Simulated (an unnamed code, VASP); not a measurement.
# GaP (buckled honeycomb sheet of GaP) in two plane-wave programs, part 2 of 2

Aim: how closely do two programs agree when they are given the same cell, functional and k mesh? Of the first pair: The structure shown is the end of the unnamed-code relaxation below.

VASP 6.6.1 and the unnamed code.

So far, gap on the k-mesh: step 4 (differences) 1.81.

### Step 6. VASP: single point, PBE, start cell, pair 2

Level of this step: PBE; plane waves and PAW (Ga_d, P) (VASP).

The same cell, functional, mesh and smearing now go to VASP, with its own data sets.

Contents of INCAR:

```
SYSTEM = GaP
PREC = Accurate
ENCUT = 400
EDIFF = 1E-06
NELM = 120
ISMEAR = -1
SIGMA = 0.05
LREAL = .FALSE.
ALGO = Normal
GGA = PE
NBANDS = 15
LORBIT = 11
LWAVE = .FALSE.
LCHARG = .FALSE.
ISIF = 2
LASPH = .TRUE.
GGA_COMPAT = .FALSE.
EFERMI = MIDGAP
```

Contents of POSCAR:

```
GaP
1.0
    3.8278320000      0.0000000000      0.0000000000
   -1.9139160000      3.3150000000      0.0000000000
    0.0000000000      0.0000000000     13.6000000000
Ga P
1 1
Direct
    0.3333333333      0.6666666667      0.5220588235
    0.6666666666      0.3333333334      0.4779411765
```

Contents of KPOINTS:

```
Automatic mesh
0
Gamma
5 5 1
0 0 0
```

PAW data sets: Ga_d and P (PBE family, release 64).

Command:

```bash
$ mpirun -np 1 vasp_std
```

Numbers of over 12 decimals in the logs are rounded to 6 here.

Log:

```text
[... set-up lines as in an earlier step ...]
 entering main loop
       N       E                     dE             d eps       ncg     rms          rms(c)
DAV:   1     0.847507406169E+02    0.84751E+02   -0.68845E+03   150   0.832E+02
DAV:   2    -0.123537918375E+01   -0.85986E+02   -0.84198E+02   185   0.204E+02
DAV:   3    -0.845789859551E+01   -0.72225E+01   -0.71996E+01   164   0.644E+01
DAV:   4    -0.872720460192E+01   -0.26931E+00   -0.26920E+00   224   0.131E+01
[...]
DAV:  20    -0.818985286896E+01   -0.55549E-05   -0.62279E-07   168   0.360E-03    0.112E-03
DAV:  21    -0.818985416075E+01   -0.12918E-05   -0.15838E-07   145   0.193E-03    0.327E-04
DAV:  22    -0.818985435323E+01   -0.19248E-06   -0.32359E-08   152   0.158E-03
   1 F= -.81898544E+01 E0= -.81898544E+01  d E =-.120763E-08
```

Hardware: 1 MPI rank of AMD EPYC 9R45 (Zen 5), shared host.

From OUTCAR (step 6):

```text
  Total        0.6470293      0.6470294     -0.2784635      0.0000000      0.0000000      0.0000000
  in kB        6.0070218      6.0070227     -2.5852560      0.0000000      0.0000000      0.0000000
  external PRESSURE =       3.1429295 kB  Pullay stress =       0.0000000 kB

 POSITION                                       TOTAL-FORCE (eV/Angst)
 -----------------------------------------------------------------------------------
     -0.00000      2.21000      7.10000         0.000000      0.000000     -0.364455
      1.91392      1.10500      6.50000        -0.000000      0.000000      0.364455
 -----------------------------------------------------------------------------------
    total drift:                                0.000002      0.000004     -0.000258

  FREE ENERGIE OF THE ION-ELECTRON SYSTEM (eV)
  ---------------------------------------------------
  free  energy   TOTEN  =        -8.1898543532 eV

  energy  without entropy=       -8.1898543520  energy(sigma->0) =       -8.18985435

[... 3 further parts left out ...]
[key lines of the parts left out:]
E-fermi :  -2.0806
```

### Step 7. Differences

What differs besides the data sets and the points named for the pairs above, as far as they apply: the cutoff is 420 eV in the unnamed code and 400 eV in VASP. Total energies have different zeros and are not compared.

Forces (eV/Å; atoms numbered as in POSCAR):

| atom | unnamed code x, y, z | VASP x, y, z |
| --- | --- | --- |
| Ga1 | 0.000, 0.000, -0.365 | 0.000, 0.000, -0.364 |
| P2 | 0.000, 0.000, 0.365 | 0.000, 0.000, 0.364 |

The forces differ by 0.2 meV/Å r.m.s., which is 0.1 % of the r.m.s. force of 0.210 eV/Å (both taken over all components). Where the cell holds vacuum, a pressure given here is an average over it and none of the material.

### Step 8. The unnamed code: relaxation, PBE

This run makes the geometry at which the two programs are then compared.

The structure compared here is the end of the unnamed-code relaxation.

This is the run of step 5 again, met here at its other cell.

### Step 9. VASP: single point, PBE, cell relaxed in part, pair 3

The same cell, functional, mesh and smearing now go to VASP, with its own data sets.

Edit INCAR of step 6 so:

```diff
@@ -2,3 +2,3 @@
 PREC = Accurate
-ENCUT = 400
+ENCUT = 500
 EDIFF = 1E-06
```

Contents of POSCAR:

```
GaP
1.0
    3.8980778857      0.0000000000      0.0000000000
   -1.9490389428      3.3758344749      0.0000000000
    0.0000000000      0.0000000000     13.6000000000
Ga P
1 1
Direct
    0.3333333333      0.6666666667      0.5146059327
    0.6666666666      0.3333333334      0.4853940673
```

KPOINTS is that of step 6.

Command:

```bash
$ mpirun -np 1 vasp_std
```

Log:

```text
[... set-up lines as in an earlier step ...]
 entering main loop
       N       E                     dE             d eps       ncg     rms          rms(c)
DAV:   1     0.901858221095E+02    0.90186E+02   -0.77348E+03   150   0.100E+03
DAV:   2    -0.464052819736E+00   -0.90650E+02   -0.85929E+02   192   0.214E+02
DAV:   3    -0.841023500753E+01   -0.79462E+01   -0.79158E+01   171   0.687E+01
DAV:   4    -0.873197386772E+01   -0.32174E+00   -0.32159E+00   231   0.143E+01
[...]
DAV:  19    -0.823527106879E+01   -0.31302E-05   -0.28499E-07   166   0.580E-03    0.462E-04
DAV:  20    -0.823527496980E+01   -0.39010E-05   -0.52431E-07   154   0.227E-03    0.881E-04
DAV:  21    -0.823527528136E+01   -0.31157E-06   -0.41425E-08   145   0.132E-03
   1 F= -.82352753E+01 E0= -.82352753E+01  d E =-.417410E-08
```

OUTCAR, selected parts (step 9):

```text
  Total       -0.0710785     -0.0710785     -0.0104774     -0.0000000      0.0000000      0.0000000
  in kB       -0.6363237     -0.6363237     -0.0937978     -0.0000000      0.0000000      0.0000000
  external PRESSURE =      -0.4554818 kB  Pullay stress =       0.0000000 kB

 POSITION                                       TOTAL-FORCE (eV/Angst)
 -----------------------------------------------------------------------------------
     -0.00000      2.25056      6.99864         0.000000     -0.000000     -0.002245
      1.94904      1.12528      6.60136        -0.000000      0.000000      0.002245
 -----------------------------------------------------------------------------------
    total drift:                               -0.000003      0.000002      0.001099

  FREE ENERGIE OF THE ION-ELECTRON SYSTEM (eV)
  ---------------------------------------------------
  free  energy   TOTEN  =        -8.2352752814 eV

  energy  without entropy=       -8.2352752772  energy(sigma->0) =       -8.23527528

[... 2 parts as in an earlier step ...]

[... 1 further part left out ...]
[key lines of the parts left out:]
E-fermi :  -2.3654
```

### Step 10. Comparison

The two programs side by side:

| quantity | unnamed code | VASP | difference |
| --- | --- | --- | --- |
| pressure (GPa) | -0.03 | -0.05 | +0.01 |
| gap on the k mesh (eV) | 1.822 | 1.833 | -0.010 |

The largest component of a force difference here is 6 meV/Å. A gap on the mesh is an upper bound, since the band edges may lie between its points. Where the cell holds vacuum, a pressure given here is an average over it and none of the material.

### Step 11. Results

| Property | Result |
| --- | --- |
| difference in gap on the k mesh (single point, PBE, cell relaxed in part, pair 1) | -0.010 eV |
| r.m.s. force difference (single point, PBE, start cell, pair 2) | 0.076 % of the r.m.s. force |
| difference in gap on the k mesh (single point, PBE, cell relaxed in part, pair 3) | -0.010 eV |

The difference in gap on the k mesh is -0.010 eV (single point, PBE, cell relaxed in part, pair 3), within the 0.08 eV picked in this series as the mark of a large difference. Pairs 1 and 3 hold one cell, so they aren't independent. 1 further pair of this series is not shown here. How closely two codes agree says nothing of how well the functional describes the real material.

[Lines on the potential files, build, host, timing and source positions are cut from VASP's logs without a mark.]

[Logs are printed without paths, hosts, clocks, repeated set-up lines and the standing remarks that a program may print on its own settings, such as how far it seeks lower states.]

[Hosts, paths, dates, database ids (printed as entryN), source tags and the programs' standing remarks are cut or masked in the printed files.]

[VASP runs that did not converge can be left out without a line of their own.]
